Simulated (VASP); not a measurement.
Calculation: LDA (Ceperley-Alder, Perdew-Zunger), VASP's LDA PAW potentials (set 64) (plane waves; VASP).

Input for VASP

### KPOINTS
```
Automatic mesh
0
Gamma
7 7 5
0 0 0
```

POSCAR:
```
BAs
1.0
  3.2548299139   0.0000000000   0.0000000000
  0.0000000000   3.2548299139   0.0000000000
  0.0000000000   0.0000000000   4.8514871279
B As
2 2
Direct
  0.0000000000   0.0000000000   0.0000000000
  0.5000000000   0.5000000000   0.5000000000
  0.5000000000   0.0000000000   0.2500000000
  0.0000000000   0.5000000000   0.7500000000
```

**INCAR**
```
SYSTEM = BAs
PREC = Accurate
ENCUT = 620
EDIFF = 1E-6
NELM = 100
ALGO = Normal
LREAL = .FALSE.
LASPH = .TRUE.
ISMEAR = 0
SIGMA = 0.05
LMAXMIX = 4
LWAVE = .FALSE.
LCHARG = .FALSE.
IBRION = 2
ISIF = 3
NSW = 30
EDIFFG = -0.01
LATTICE_CONSTRAINTS = .FALSE. .FALSE. .TRUE.
```

POTCAR, in this order: B As (LDA.64 set). Program: vasp_std.

Output

OSZICAR:
```
       N       E                     dE             d eps       ncg     rms          rms(c)
DAV:   1     0.523235283881E+02    0.52324E+02   -0.77165E+03   720   0.135E+03
DAV:   2    -0.240340751739E+02   -0.76358E+02   -0.69641E+02  1040   0.190E+02
DAV:   3    -0.274131960857E+02   -0.33791E+01   -0.33484E+01   916   0.428E+01
DAV:   4    -0.274474301025E+02   -0.34234E-01   -0.34169E-01   908   0.433E+00
DAV:   5    -0.274479870602E+02   -0.55696E-03   -0.55636E-03   888   0.456E-01    0.773E+00
DAV:   6    -0.259646730146E+02    0.14833E+01   -0.28717E+00   872   0.104E+01    0.370E+00
DAV:   7    -0.257753988804E+02    0.18927E+00   -0.45396E-01   964   0.426E+00    0.126E+00
DAV:   8    -0.257472003618E+02    0.28199E-01   -0.40481E-02   844   0.143E+00    0.192E-01
DAV:   9    -0.257470547318E+02    0.14563E-03   -0.18207E-03   896   0.329E-01    0.714E-02
DAV:  10    -0.257470643090E+02   -0.95773E-05   -0.33961E-04   872   0.107E-01    0.301E-02
DAV:  11    -0.257470574952E+02    0.68138E-05   -0.33499E-05   888   0.442E-02    0.166E-02
DAV:  12    -0.257470573220E+02    0.17321E-06   -0.26411E-06   776   0.105E-02
   1 F= -.25747057E+02 E0= -.25747057E+02  d E =-.257471E+02
       N       E                     dE             d eps       ncg     rms          rms(c)
DAV:   1    -0.257513829910E+02   -0.43255E-02   -0.10055E-01   776   0.260E+00    0.212E-01
DAV:   2    -0.257503324172E+02    0.10506E-02   -0.37349E-03   884   0.479E-01    0.143E-01
DAV:   3    -0.257498454768E+02    0.48694E-03   -0.13962E-03   808   0.215E-01    0.480E-02
DAV:   4    -0.257498243226E+02    0.21154E-04   -0.59959E-05   868   0.606E-02    0.310E-02
DAV:   5    -0.257498162528E+02    0.80697E-05   -0.18182E-05   884   0.289E-02    0.148E-02
DAV:   6    -0.257498159814E+02    0.27148E-06   -0.13692E-06   508   0.808E-03
   2 F= -.25749816E+02 E0= -.25749816E+02  d E =-.275866E-02
       N       E                     dE             d eps       ncg     rms          rms(c)
DAV:   1    -0.257501841057E+02   -0.36785E-03   -0.54353E-03   776   0.603E-01    0.491E-02
DAV:   2    -0.257501268128E+02    0.57293E-04   -0.20038E-04   884   0.111E-01    0.331E-02
DAV:   3    -0.257501001710E+02    0.26642E-04   -0.74678E-05   816   0.497E-02    0.109E-02
DAV:   4    -0.257500990510E+02    0.11200E-05   -0.31150E-06   808   0.139E-02    0.705E-03
DAV:   5    -0.257500986130E+02    0.43796E-06   -0.93823E-07   436   0.690E-03
   3 F= -.25750099E+02 E0= -.25750099E+02  d E =-.304129E-02
```

**OUTCAR**
```
------------------------ aborting loop because EDIFF is reached ----------------------------------------
  FORCE on cell =-STRESS in cart. coord.  units (eV):
  Direction    XX          YY          ZZ          XY          YZ          ZX
  --------------------------------------------------------------------------------------
  Total        3.4078813      3.4078813     -0.0013872      0.0000000      0.0000000      0.0000000
  in kB      107.0357882    107.0357882     -0.0435682      0.0000000      0.0000000      0.0000000
  external PRESSURE =      71.3426694 kB  Pullay stress =       0.0000000 kB
  volume of cell :       51.01
      direct lattice vectors                 reciprocal lattice vectors
     3.254829914  0.000000000  0.000000000     0.307235716  0.000000000  0.000000000
     0.000000000  3.254829914  0.000000000     0.000000000  0.307235716  0.000000000
     0.000000000  0.000000000  4.815145743     0.000000000  0.000000000  0.207678034
  FREE ENERGIE OF THE ION-ELECTRON SYSTEM (eV)
  ---------------------------------------------------
  free  energy   TOTEN  =       -25.7500986130 eV

  energy  without entropy=      -25.7500986130  energy(sigma->0) =      -25.75009861

 reached required accuracy - stopping structural energy minimisation
```
(Selected blocks of OUTCAR.)

File CONTCAR:
```
BAs
   1.00000000000000
     3.2548299139000001    0.0000000000000000    0.0000000000000000
     0.0000000000000000    3.2548299139000001    0.0000000000000000
     0.0000000000000000    0.0000000000000000    4.8151457428502447
  B               As
     2     2
Direct
     0.0000000000000000    0.0000000000000000    0.0000000000000000
     0.5000000000000000    0.5000000000000000    0.5000000000000000
     0.5000000000000000    0.0000000000000000    0.2500000000000000
     0.0000000000000000    0.5000000000000000    0.7500000000000000
```

The compound is BAs in the zinc blende structure. This cell is a film held at an in-plane strain of -3 % and -3 %. Symmetry was kept, so distortions that lower it aren't found.
